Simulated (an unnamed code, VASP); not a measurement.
# ZrSe2: VASP beside the unnamed code

Aim: how closely do two programs agree when they are given the same cell, functional and k mesh? The cell is taken from a series of runs on this material, whose earlier steps may have relaxed, scaled, displaced or heated it; both programs get it as it stands.

Method: plane waves, with VASP 6.6.1 beside it; PBE, in the unnamed code.

### 1. Starting point

The cell holds 3 atoms: 1 Zr and 2 Se. Cell: a = 3.875 Å, b = 3.875 Å, c = 29.927 Å, α = 90.0°, β = 90.0°, γ = 120.0°. Vacuum lies along c.

Structure file:

```
Zr Se
1.0
     3.87487    0.00000    0.00000
    -1.93743    3.35574    0.00000
     0.00000    0.00000   29.92720
Zr Se
1 2
Direct
  0.00000 0.00000 0.33414
  0.33333 0.66667 0.38585
  0.66667 0.33333 0.28244
```

### 2. VASP: zone-centre phonons, PBE, pair 1

Second derivatives magnify differences that forces hide, and they need a tight electronic threshold.

Lines of VASP's logs that name or quote its potential files are left out.

Input file INCAR:

```
SYSTEM = ZrSe2
PREC = Accurate
ENCUT = 500
EDIFF = 1E-08
NELM = 120
ISMEAR = 0
SIGMA = 0.01
LREAL = .FALSE.
ALGO = Normal
GGA = PE
NBANDS = 18
LASPH = .TRUE.
LORBIT = 11
LWAVE = .FALSE.
LCHARG = .FALSE.
ISIF = 2
IBRION = 8
GGA_COMPAT = .FALSE.
EFERMI = MIDGAP
NELMDL = -8
KPAR = 2
```

Input file POSCAR:

```
ZrSe2
1.0
    3.8748698331      0.0000000000      0.0000000000
   -1.9374349166      3.3557357118      0.0000000000
    0.0000000000      0.0000000000     29.9272000000
Zr Se
1 2
Direct
    0.0000000000      0.0000000000      0.3341441899
    0.3333333333      0.6666666667      0.3858507645
    0.6666666667      0.3333333333      0.2824376153
```

Input file KPOINTS:

```
Automatic mesh
0
Gamma
12 12 1
0 0 0
```

Potentials, in the order of the species: Zr_sv and Se (PBE family, release 64).

Command:

```bash
mpirun -np 2 vasp_std
```

Numbers of over 12 decimals in the logs are rounded to 6 here.

The log of the run:

```text
[banner, memory and clock lines left out]
running    2 mpi-ranks, on    1 nodes
 distrk:  each k-point on    1 cores,    2 groups
 distr:  one band on    1 cores,    1 groups

 POSCAR found type information on POSCAR ZrSe
 POSCAR found :  2 types and       3 ions
 LDA part: xc-table for (Slater+PW92), standard interpolation
 POSCAR, INCAR and KPOINTS ok, starting setup
 FFT: planning ... GRIDC
 FFT: planning ... GRID_SOFT
 FFT: planning ... GRID
 WAVECAR not read
 entering main loop
       N       E                     dE             d eps       ncg     rms          rms(c)
DAV:   1     0.155535905279E+03    0.15554E+03   -0.96077E+03   908   0.917E+02
DAV:   2    -0.887643372799E+00   -0.15642E+03   -0.15274E+03   940   0.201E+02
DAV:   3    -0.208331915535E+02   -0.19946E+02   -0.19885E+02  1240   0.646E+01
DAV:   4    -0.213916932249E+02   -0.55850E+00   -0.55739E+00  1016   0.100E+01
DAV:   5    -0.214092324109E+02   -0.17539E-01   -0.17527E-01  1150   0.154E+00
DAV:   6    -0.214094243603E+02   -0.19195E-03   -0.19192E-03   982   0.175E-01
DAV:   7    -0.214094286996E+02   -0.43393E-05   -0.43386E-05  1072   0.218E-02
DAV:   8    -0.214094288176E+02   -0.11793E-06   -0.11784E-06  1016   0.369E-03    0.122E+01
DAV:   9    -0.196211280751E+02    0.17883E+01   -0.61551E+00   738   0.132E+01    0.476E+00
DAV:  10    -0.195752335330E+02    0.45895E-01   -0.50971E-01   976   0.387E+00    0.204E+00
DAV:  11    -0.195735748581E+02    0.16587E-02   -0.73193E-02   910   0.161E+00    0.423E-01
DAV:  12    -0.195730898591E+02    0.48500E-03   -0.77522E-03   920   0.593E-01    0.216E-01
DAV:  13    -0.195725611265E+02    0.52873E-03   -0.10276E-03  1012   0.218E-01    0.680E-02
DAV:  14    -0.195723145954E+02    0.24653E-03   -0.13025E-04  1000   0.569E-02    0.257E-02
[...]
DAV:  21    -0.195726733882E+02   -0.13809E-04   -0.41912E-07   850   0.153E-03    0.259E-04
DAV:  22    -0.195726807781E+02   -0.73899E-05   -0.28803E-07   838   0.114E-03    0.300E-04
DAV:  23    -0.195726848069E+02   -0.40287E-05   -0.11035E-07   838   0.746E-04    0.851E-05
DAV:  24    -0.195726859041E+02   -0.10972E-05   -0.14457E-08   788   0.300E-04    0.867E-05
DAV:  25    -0.195726865285E+02   -0.62443E-06   -0.42899E-09   732   0.185E-04    0.243E-05
DAV:  26    -0.195726866255E+02   -0.97001E-07    0.10613E-09   672   0.645E-05    0.188E-05
DAV:  27    -0.195726866699E+02   -0.44452E-07    0.12779E-09   568   0.494E-05    0.598E-06
DAV:  28    -0.195726866763E+02   -0.63192E-08    0.14577E-09   528   0.192E-05
   1 F= -.19572687E+02 E0= -.19572687E+02  d E =0.000000E+00
 Linear response reoptimize wavefunctions to high precision
DAV:   1    -0.195726866795E+02   -0.32369E-08    0.14832E-09   598   0.114E-05
DAV:   2    -0.195726866796E+02   -0.10004E-09    0.14863E-09   472   0.352E-06
DAV:   3    -0.195726866796E+02    0.35470E-10    0.15011E-09   464   0.187E-06
 Linear response DOF=           4
 Linear response progress:
  Degree of freedom:   1/  4
       N       E                     dE             d eps       ncg     rms          rms(c)
RMM:   1    -0.715546603037E+00   -0.71555E+00    0.31438E+00  1740   0.147E+01
RMM:   2    -0.666747090579E+00    0.48800E-01   -0.21147E-01  2477   0.277E+00    0.215E-01
RMM:   3    -0.669176356136E+00   -0.24293E-02   -0.37607E-02  2923   0.850E-01    0.868E-02
RMM:   4    -0.671715834580E+00   -0.25395E-02   -0.84104E-03  3633   0.296E-01    0.561E-02
RMM:   5    -0.672031835606E+00   -0.31600E-03   -0.56475E-04  3609   0.996E-02    0.197E-02
RMM:   6    -0.671994130841E+00    0.37705E-04   -0.12063E-04  3725   0.501E-02    0.458E-03
RMM:   7    -0.671984231892E+00    0.98989E-05   -0.45848E-05  3914   0.270E-02    0.168E-03
RMM:   8    -0.671991742397E+00   -0.75105E-05   -0.26130E-05  4007   0.161E-02    0.129E-03
RMM:   9    -0.672000351414E+00   -0.86090E-05   -0.10810E-05  3928   0.107E-02    0.228E-04
RMM:  10    -0.672000707237E+00   -0.35582E-06   -0.78989E-06  4098   0.757E-03    0.196E-04
RMM:  11    -0.672000814643E+00   -0.10741E-06   -0.42449E-06  4081   0.578E-03    0.315E-04
RMM:  12    -0.672000757108E+00    0.57535E-07   -0.26644E-06  3987   0.464E-03    0.261E-04
RMM:  13    -0.672001599539E+00   -0.84243E-06   -0.21268E-06  4064   0.387E-03    0.313E-04
RMM:  14    -0.672002090207E+00   -0.49067E-06   -0.18648E-06  4111   0.327E-03    0.340E-04
RMM:  15    -0.672001692469E+00    0.39774E-06   -0.25498E-06  3859   0.283E-03    0.322E-04
RMM:  16    -0.672002500696E+00   -0.80823E-06   -0.19083E-06  3928   0.248E-03    0.316E-04
 first order change of Fermi-energy   0.47174E-03
 force on displaced ion       1 direction 1 :  -2.084   0.000   0.000
 Linear response progress:
  Degree of freedom:   2/  4
       N       E                     dE             d eps       ncg     rms          rms(c)
RMM:   1    -0.849472707406E+00   -0.84947E+00    0.33808E+00   757   0.152E+01
RMM:   2    -0.803924155301E+00    0.45549E-01   -0.17331E-01  1100   0.244E+00    0.227E-01
RMM:   3    -0.805976248826E+00   -0.20521E-02   -0.41603E-02  1336   0.775E-01    0.973E-02
RMM:   4    -0.809305112654E+00   -0.33289E-02   -0.12000E-02  1548   0.297E-01    0.717E-02
RMM:   5    -0.809665098355E+00   -0.35999E-03   -0.33231E-04  1606   0.734E-02    0.470E-02
RMM:   6    -0.809764142274E+00   -0.99044E-04   -0.12406E-04  1380   0.598E-02    0.135E-02
RMM:   7    -0.809756848344E+00    0.72939E-05   -0.35994E-05  1641   0.240E-02    0.542E-03
RMM:   8    -0.809758950106E+00   -0.21018E-05    0.55421E-06  1715   0.153E-02    0.156E-03
RMM:   9    -0.809767385738E+00   -0.84356E-05    0.47679E-05  1674   0.829E-03    0.146E-03
RMM:  10    -0.809767167355E+00    0.21838E-06    0.26107E-05  1671   0.555E-03    0.611E-04
RMM:  11    -0.809762484522E+00    0.46828E-05    0.34262E-06  1660   0.419E-03    0.187E-04
RMM:  12    -0.809759641926E+00    0.28426E-05    0.13782E-05  1694   0.326E-03    0.375E-04
RMM:  13    -0.809760593902E+00   -0.95198E-06    0.47442E-07  1688   0.272E-03    0.600E-05
RMM:  14    -0.809759868547E+00    0.72535E-06   -0.44271E-06  1766   0.225E-03    0.700E-05
[...]
RMM:  25    -0.809756582966E+00    0.31101E-07   -0.70560E-06  1641   0.829E-04    0.147E-04
RMM:  26    -0.809756608936E+00   -0.25971E-07   -0.65497E-06  1572   0.768E-04    0.166E-04
RMM:  27    -0.809756592220E+00    0.16717E-07   -0.58945E-06  1540   0.713E-04    0.181E-04
RMM:  28    -0.809756597095E+00   -0.48757E-08   -0.55476E-06  1468   0.662E-04    0.196E-04
RMM:  29    -0.809756600506E+00   -0.34107E-08   -0.51850E-06  1420   0.614E-04    0.210E-04
RMM:  30    -0.809756605663E+00   -0.51572E-08   -0.46532E-06  1369   0.571E-04    0.223E-04
RMM:  31    -0.809756610788E+00   -0.51247E-08   -0.43983E-06  1376   0.531E-04    0.235E-04
RMM:  32    -0.809756613803E+00   -0.30152E-08   -0.41530E-06  1323   0.494E-04    0.247E-04
 first order change of Fermi-energy   0.98104E-03
 force on displaced ion       1 direction 3 :  -0.000   0.000 -12.003
 Linear response progress:
  Degree of freedom:   3/  4
       N       E                     dE             d eps       ncg     rms          rms(c)
RMM:   1    -0.872327125978E-01   -0.87233E-01   -0.16153E-02  6850   0.129E+00
RMM:   2    -0.802974197292E-01    0.69353E-02   -0.75926E-03  5203   0.396E-01    0.904E-02
RMM:   3    -0.806739904849E-01   -0.37657E-03   -0.11155E-03  5693   0.136E-01    0.521E-02
RMM:   4    -0.811502464665E-01   -0.47626E-03   -0.34403E-04  5605   0.838E-02    0.111E-02
RMM:   5    -0.811701252118E-01   -0.19879E-04   -0.11745E-04  6243   0.346E-02    0.640E-03
RMM:   6    -0.811755864931E-01   -0.54613E-05   -0.24546E-05  6428   0.147E-02    0.310E-03
RMM:   7    -0.811896471574E-01   -0.14061E-04   -0.57108E-06  6541   0.702E-03    0.190E-03
RMM:   8    -0.811909286308E-01   -0.12815E-05   -0.75648E-06  6773   0.357E-03    0.483E-04
RMM:   9    -0.811945654379E-01   -0.36368E-05    0.46249E-06  6736   0.183E-03    0.213E-04
RMM:  10    -0.811934183006E-01    0.11471E-05   -0.10060E-06  6939   0.919E-04    0.905E-05
RMM:  11    -0.811936547539E-01   -0.23645E-06    0.84967E-07  7022   0.477E-04    0.430E-05
RMM:  12    -0.811936354232E-01    0.19331E-07   -0.38328E-07  7141   0.250E-04    0.220E-05
RMM:  13    -0.811936368678E-01   -0.14446E-08    0.30553E-07  7034   0.133E-04    0.169E-05
RMM:  14    -0.811936601985E-01   -0.23331E-07   -0.20743E-07  7081   0.762E-05    0.884E-06
RMM:  15    -0.811937045257E-01   -0.44327E-07    0.90859E-08  6957   0.479E-05    0.679E-06
RMM:  16    -0.811936999545E-01    0.45713E-08   -0.50690E-08  7007   0.306E-05    0.355E-06
 first order change of Fermi-energy   0.99400E-01
 force on displaced ion       2 direction 1 :  -3.306   0.001   0.001
 Linear response progress:
  Degree of freedom:   4/  4
       N       E                     dE             d eps       ncg     rms          rms(c)
RMM:   1    -0.121110774472E+00   -0.12111E+00   -0.56486E-03  1707   0.128E+00
RMM:   2    -0.113990925823E+00    0.71198E-02   -0.68396E-03  1329   0.383E-01    0.138E-01
RMM:   3    -0.114067126653E+00   -0.76201E-04   -0.70115E-04  1325   0.129E-01    0.957E-02
RMM:   4    -0.114196795584E+00   -0.12967E-03   -0.26490E-04  1486   0.666E-02    0.300E-02
RMM:   5    -0.114241993891E+00   -0.45198E-04   -0.79521E-05  1579   0.347E-02    0.877E-03
RMM:   6    -0.114220075160E+00    0.21919E-04   -0.21135E-05  1633   0.161E-02    0.428E-03
RMM:   7    -0.114210672532E+00    0.94026E-05   -0.54381E-06  1595   0.871E-03    0.104E-03
RMM:   8    -0.114210563663E+00    0.10887E-06   -0.36091E-06  1685   0.431E-03    0.552E-04
RMM:   9    -0.114210664879E+00   -0.10122E-06   -0.30742E-06  1637   0.227E-03    0.220E-04
RMM:  10    -0.114210393603E+00    0.27128E-06    0.21753E-06  1719   0.115E-03    0.105E-04
RMM:  11    -0.114209759317E+00    0.63429E-06   -0.35080E-07  1671   0.658E-04    0.719E-05
RMM:  12    -0.114209178133E+00    0.58118E-06    0.89500E-07  1598   0.444E-04    0.483E-05
RMM:  13    -0.114209211812E+00   -0.33679E-07   -0.18519E-08  1695   0.240E-04    0.314E-05
RMM:  14    -0.114209212629E+00   -0.81753E-09   -0.13201E-07  1583   0.159E-04    0.116E-05
RMM:  15    -0.114209199091E+00    0.13538E-07    0.50721E-07  1696   0.926E-05    0.783E-06
RMM:  16    -0.114209243147E+00   -0.44056E-07   -0.19158E-07  1669   0.578E-05    0.485E-06
RMM:  17    -0.114209261765E+00   -0.18618E-07    0.16972E-07  1655   0.368E-05    0.414E-06
RMM:  18    -0.114209271836E+00   -0.10071E-07    0.91304E-08  1546   0.309E-05    0.185E-06
RMM:  19    -0.114209277250E+00   -0.54142E-08    0.34515E-09  1633   0.215E-05    0.119E-06
 first order change of Fermi-energy  -0.20928E+00
 force on displaced ion       2 direction 3 :  -0.000  -0.000  -7.569
 Linear response finished
```

OUTCAR, selected parts (step 2):

```text
ion  position               nearest neighbor table
   1  0.000  0.000  0.334-   2 2.72   3 2.72   2 2.72   3 2.72   2 2.72   3 2.72
   2  0.333  0.667  0.386-   1 2.72   1 2.72   1 2.72
   3  0.667  0.333  0.282-   1 2.72   1 2.72   1 2.72

  LATTYP: Found a hexagonal cell.
 ALAT       =     3.8748698331
 C/A-ratio  =     7.7234078276

 Subroutine GETGRP returns: Found 12 space group operations
 (whereof  6 operations were pure point group operations)

The static configuration has the point symmetry C_3v.
 The point group associated with its full space group is D_3d.

 Found     19 irreducible k-points:

   k-points           NKPTS =     19   k-points in BZ     NKDIM =     19   number of bands    NBANDS=     18

   dimension x,y,z NGX =    28 NGY =   28 NGZ =  224
   dimension x,y,z NGXF=    56 NGYF=   56 NGZF=  448

   ENCUT  =  500.0 eV  36.75 Ry    6.06 a.u.   7.06  7.06 54.56*2*pi/ulx,y,z

   NELECT =      24.0000    total number of electrons

 k-points in reciprocal lattice and weights: Automatic mesh
   0.00000000  0.00000000  0.00000000       0.007
   0.08333333  0.00000000  0.00000000       0.042
   0.16666667  0.00000000  0.00000000       0.042
   0.25000000  0.00000000  0.00000000       0.042
   0.33333333  0.00000000  0.00000000       0.042
   0.41666667  0.00000000  0.00000000       0.042
   0.50000000  0.00000000  0.00000000       0.021
   0.08333333  0.08333333  0.00000000       0.042
   0.16666667  0.08333333  0.00000000       0.083
[...]
0.33333333  0.25000000  0.00000000       0.083
   0.33333333  0.33333333  0.00000000       0.014

 average (electrostatic) potential at core
       1 -88.3006       2 -61.1999       3 -61.1999

  Total       -1.1102619     -1.1102619      0.0367263      0.0000000      0.0000000     -0.0000000
  in kB       -4.5711456     -4.5711456      0.1512089      0.0000000      0.0000000     -0.0000000
  external PRESSURE =      -2.9970274 kB  Pullay stress =       0.0000000 kB

  energy-cutoff  :      500.00
  volume of cell :      389.14
      direct lattice vectors                 reciprocal lattice vectors
     3.874869833  0.000000000  0.000000000     0.258073185  0.148998623  0.000000000
    -1.937434917  3.355735712  0.000000000     0.000000000  0.297997246  0.000000000
     0.000000000  0.000000000 29.927200000     0.000000000  0.000000000  0.033414419

 POSITION                                       TOTAL-FORCE (eV/Angst)
 -----------------------------------------------------------------------------------
      0.00000      0.00000     10.00000        -0.000000      0.000000      0.000000
     -0.00000      2.23716     11.54743         0.000000      0.000000      0.014978
      1.93743      1.11858      8.45257         0.000000      0.000000     -0.014978
 -----------------------------------------------------------------------------------
    total drift:                                0.000000     -0.000000     -0.000006

 Eigenvectors and eigenvalues of the dynamical matrix
 ----------------------------------------------------

   1 f  =    7.124209 THz    44.762725 2PiTHz  237.638031 cm-1    29.463347 meV
             X         Y         Z           dx          dy          dz
      0.000000  0.000000 10.000000    -0.000000    0.000000   -0.795990
     -0.000000  2.237157 11.547433    -0.000000    0.000000    0.428019
      1.937435  1.118579  8.452567     0.000000   -0.000000    0.428019

   2 f  =    5.315786 THz    33.400066 2PiTHz  177.315523 cm-1    21.984313 meV
             X         Y         Z           dx          dy          dz
      0.000000  0.000000 10.000000    -0.000000    0.000000   -0.000000
     -0.000000  2.237157 11.547433    -0.000000    0.000000    0.707107
      1.937435  1.118579  8.452567     0.000000   -0.000000   -0.707107

   3 f  =    4.178372 THz    26.253484 2PiTHz  139.375480 cm-1    17.280349 meV
             X         Y         Z           dx          dy          dz
      0.000000  0.000000 10.000000    -0.000000    0.000000    0.000000
     -0.000000  2.237157 11.547433     0.594012   -0.383601    0.000000
      1.937435  1.118579  8.452567    -0.594012    0.383601   -0.000000

   4 f  =    4.178372 THz    26.253484 2PiTHz  139.375480 cm-1    17.280349 meV
             X         Y         Z           dx          dy          dz
      0.000000  0.000000 10.000000    -0.000000    0.000000   -0.000000
     -0.000000  2.237157 11.547433     0.383601    0.594012   -0.000000
      1.937435  1.118579  8.452567    -0.383601   -0.594012   -0.000000

   5 f  =    2.931094 THz    18.416609 2PiTHz   97.770785 cm-1    12.122027 meV
             X         Y         Z           dx          dy          dz
      0.000000  0.000000 10.000000    -0.677284    0.437358    0.000000
     -0.000000  2.237157 11.547433     0.351429   -0.226936   -0.000000
      1.937435  1.118579  8.452567     0.351429   -0.226936    0.000000

   6 f  =    2.931094 THz    18.416609 2PiTHz   97.770785 cm-1    12.122027 meV
             X         Y         Z           dx          dy          dz
      0.000000  0.000000 10.000000     0.437358    0.677284   -0.000000
     -0.000000  2.237157 11.547433    -0.226936   -0.351429   -0.000000
      1.937435  1.118579  8.452567    -0.226936   -0.351429   -0.000000

   7 f/i=    0.001853 THz     0.011644 2PiTHz    0.061815 cm-1     0.007664 meV
             X         Y         Z           dx          dy          dz
      0.000000  0.000000 10.000000     0.000000    0.000000    0.605310
     -0.000000  2.237157 11.547433     0.000000    0.000000    0.562850
      1.937435  1.118579  8.452567     0.000000    0.000000    0.562850

   8 f/i=    0.049361 THz     0.310142 2PiTHz    1.646495 cm-1     0.204139 meV
             X         Y         Z           dx          dy          dz
      0.000000  0.000000 10.000000    -0.318634   -0.498474    0.000000
     -0.000000  2.237157 11.547433    -0.307040   -0.480337    0.000000
      1.937435  1.118579  8.452567    -0.307040   -0.480337    0.000000

   9 f/i=    0.049361 THz     0.310142 2PiTHz    1.646495 cm-1     0.204139 meV
             X         Y         Z           dx          dy          dz
      0.000000  0.000000 10.000000    -0.498474    0.318634    0.000000
     -0.000000  2.237157 11.547433    -0.480337    0.307040    0.000000
      1.937435  1.118579  8.452567    -0.480337    0.307040    0.000000

 ELASTIC MODULI CONTR FROM IONIC RELAXATION (kBar)
 Direction    XX          YY          ZZ          XY          YZ          ZX
 --------------------------------------------------------------------------------
 XX         -72.6896    -51.5941   -105.7266      0.0000     35.4545     -0.0000
 YY         -51.5941    -72.6896   -105.7266      0.0000    -35.4545      0.0000
 ZZ        -105.7266   -105.7266   -179.8804      0.0000      0.0000     -0.0000
 XY           0.0000      0.0000      0.0000    -10.5478      0.0000     32.2494
 YZ          35.4545    -35.4545      0.0000      0.0000   -119.1739      0.0000
 ZX          -0.0000      0.0000     -0.0000     32.2494      0.0000    -98.6013
 --------------------------------------------------------------------------------
```

(Part 1 of 2 ends here.)

[Lines on the potential files, build, host, timing and source positions are cut from VASP's logs without a mark.]

[Logs are printed without paths, hosts, clocks, repeated set-up lines and the standing remarks that a program may print on its own settings, such as how far it seeks lower states.]

[Hosts, paths, dates, database ids (printed as entryN), source tags and the programs' standing remarks are cut or masked in the printed files.]

[VASP runs that did not converge can be left out without a line of their own.]
